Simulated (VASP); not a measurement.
Consider the following.

```xyz
2
Lattice="0.0000 1.8127 1.8127 1.8127 0.0000 1.8127 1.8127 1.8127 0.0000" Properties=species:S:1:pos:R:3 pbc="T T T"
B      0.0000     0.0000     0.0000
N      0.9064     0.9064     0.9064
```

All values below come from PBE GGA, VASP's PBE PAW potentials (set 64) (plane waves; VASP). Run with 600 eV cut-off, 12×12×12 Γ-centred mesh, Gaussian smearing of 0.050 eV, potentials B N.

Stress in GPa, positive for a compressed cell; the cube axes lie along x, y and z, and the ions stay on their sites.

| strain | σxx | σyy | σzz |
|---|---|---|---|
| none | -0.27 | -0.27 | -0.27 |
| εxx = +1.5 %, εyy = +1.5 % | -13.68 | -13.68 | -5.03 |
| εxx = +1.0 %, εyy = +1.0 %, εzz = +1.0 % | -10.82 | -10.82 | -10.82 |

Task: Fit C11 and C12 to these rows, and predict the stress for εxx = +2.0 %, εyy = +2.0 %.

Result: Least squares on Δσ_i = −C11 ε_i − C12 (ε_j + ε_k) over all components shown gives C11 = 736 GPa and C12 = 159 GPa, and so σxx, σyy, σzz = -18.17, -18.17, -6.63 GPa. The run gave -17.79, -17.79, -6.47 GPa; the difference holds the non-linear terms and numerical noise.

Left out are shears, moved atoms, failed runs and, from the fit, strains over 2.5 %.

The compound is BN in the zinc blende structure.
